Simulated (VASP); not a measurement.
All values below come from PBEsol GGA, VASP's PBE PAW potentials (set 64) (plane waves; VASP). For the first row: Run with 400 eV cut-off, 18×18×18 Γ-centred mesh, tetrahedra with Blöchl corrections, potentials Al Ni.

```json
[
 {"system": "AlNi (relaxed from the CuPt structure, space group R-3m)", "energy (eV/atom)": "-5.5312"},
 {"system": "Al (fcc)", "energy (eV/atom)": "-4.0930"},
 {"system": "Ni (fcc)", "energy (eV/atom)": "-6.1369"}
]
```

This AlNi cell is hypothetical: the real compound has the CsCl (B2) structure. It was run without magnetic moments, and Ni as a ferromagnet. The references are the elements' solids at the same level; no temperature or zero-point terms are added.

**Question.** What is the formation energy per atom of AlNi in this hypothetical CuPt-type structure?

**Answer.** The references average (1×(-4.0930) + 1×(-6.1369))/2 = -5.1150 eV, so the formation energy is -5.5312 − (-5.1150) = -0.416 eV/atom.
